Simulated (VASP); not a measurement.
Input:

```yaml
crystal:
  lattice:
    - [2.23000, -3.86247, 0.00000]
    - [2.23000, 3.86247, 0.00000]
    - [0.00000, 0.00000, 5.93000]
  atoms:
    - { symbol: Te, position: [0.00000, 0.26300, 0.66667] }
    - { symbol: Te, position: [0.73700, 0.73700, 0.00000] }
    - { symbol: Te, position: [0.26300, 0.00000, 0.33333] }
```

Method: G0W0 on PBE orbitals, VASP's PBE PAW potentials (set 64) (plane waves; VASP 6.6.1). Run with PREC = Normal, 350 eV cut-off, 4×4×4 Γ-centred mesh, Gaussian smearing of 0.010 eV, potentials Te_GW.

The mesh is coarse and the basis finite, so the quasiparticle values are not converged.

NBANDS = 144, ENCUTGW = 160 eV, NOMEGA = 64. The PBE levels (eV) that the step starts from are:

| state | KS energy | filling |
|---|---|---|
| k1 (0.00, 0.00, 0.00), band 6 | 3.10 | 2 |
| k1 (0.00, 0.00, 0.00), band 7 | 4.24 | 2 |
| k1 (0.00, 0.00, 0.00), band 8 | 4.24 | 2 |
| k1 (0.00, 0.00, 0.00), band 9 | 5.16 | 2 |
| k1 (0.00, 0.00, 0.00), band 10 | 6.93 | 0 |
| k1 (0.00, 0.00, 0.00), band 11 | 6.93 | 0 |
| k1 (0.00, 0.00, 0.00), band 12 | 7.57 | 0 |
| k1 (0.00, 0.00, 0.00), band 13 | 10.88 | 0 |
| k6 (0.25, 0.00, 0.25), band 6 | 2.93 | 2 |
| k6 (0.25, 0.00, 0.25), band 7 | 3.30 | 2 |
| k6 (0.25, 0.00, 0.25), band 8 | 4.13 | 2 |
| k6 (0.25, 0.00, 0.25), band 9 | 4.66 | 2 |
| k6 (0.25, 0.00, 0.25), band 10 | 7.25 | 0 |
| k6 (0.25, 0.00, 0.25), band 11 | 7.85 | 0 |
| k6 (0.25, 0.00, 0.25), band 12 | 8.50 | 0 |
| k6 (0.25, 0.00, 0.25), band 13 | 10.64 | 0 |
| k7 (0.00, 0.25, 0.25), band 6 | 2.71 | 2 |
| k7 (0.00, 0.25, 0.25), band 7 | 4.56 | 2 |
| k7 (0.00, 0.25, 0.25), band 8 | 4.69 | 2 |
| k7 (0.00, 0.25, 0.25), band 9 | 5.56 | 2 |
| k7 (0.00, 0.25, 0.25), band 10 | 6.53 | 0 |
| k7 (0.00, 0.25, 0.25), band 11 | 7.17 | 0 |
| k7 (0.00, 0.25, 0.25), band 12 | 7.29 | 0 |
| k7 (0.00, 0.25, 0.25), band 13 | 9.59 | 0 |

Task: Give the quasiparticle energies and renormalisation factors Z.

Result: 
| state | QP energy (eV) | Z |
|---|---|---|
| k1 (0.00, 0.00, 0.00), band 6 | 2.96 | 0.72 |
| k1 (0.00, 0.00, 0.00), band 7 | 4.01 | 0.70 |
| k1 (0.00, 0.00, 0.00), band 8 | 4.01 | 0.70 |
| k1 (0.00, 0.00, 0.00), band 9 | 4.91 | 0.72 |
| k1 (0.00, 0.00, 0.00), band 10 | 7.08 | 0.72 |
| k1 (0.00, 0.00, 0.00), band 11 | 7.08 | 0.72 |
| k1 (0.00, 0.00, 0.00), band 12 | 7.71 | 0.71 |
| k1 (0.00, 0.00, 0.00), band 13 | 10.80 | 0.75 |
| k6 (0.25, 0.00, 0.25), band 6 | 2.73 | 0.70 |
| k6 (0.25, 0.00, 0.25), band 7 | 3.08 | 0.70 |
| k6 (0.25, 0.00, 0.25), band 8 | 3.93 | 0.71 |
| k6 (0.25, 0.00, 0.25), band 9 | 4.44 | 0.71 |
| k6 (0.25, 0.00, 0.25), band 10 | 7.37 | 0.71 |
| k6 (0.25, 0.00, 0.25), band 11 | 7.98 | 0.71 |
| k6 (0.25, 0.00, 0.25), band 12 | 8.63 | 0.71 |
| k6 (0.25, 0.00, 0.25), band 13 | 10.56 | 0.75 |
| k7 (0.00, 0.25, 0.25), band 6 | 2.50 | 0.70 |
| k7 (0.00, 0.25, 0.25), band 7 | 4.33 | 0.71 |
| k7 (0.00, 0.25, 0.25), band 8 | 4.49 | 0.72 |
| k7 (0.00, 0.25, 0.25), band 9 | 5.37 | 0.73 |
| k7 (0.00, 0.25, 0.25), band 10 | 6.64 | 0.73 |
| k7 (0.00, 0.25, 0.25), band 11 | 7.32 | 0.72 |
| k7 (0.00, 0.25, 0.25), band 12 | 7.41 | 0.72 |
| k7 (0.00, 0.25, 0.25), band 13 | 9.48 | 0.76 |
On the mesh the gap opens from 0.76 to 1.03 eV. Both values are too large for the crystal's true gap at these levels, since the mesh misses the H point (1/3, 1/3, 1/2), near which trigonal Te has its band edges. Spin–orbit coupling is left out.

The compound is Te in the trig structure. The cell was not relaxed at this level.
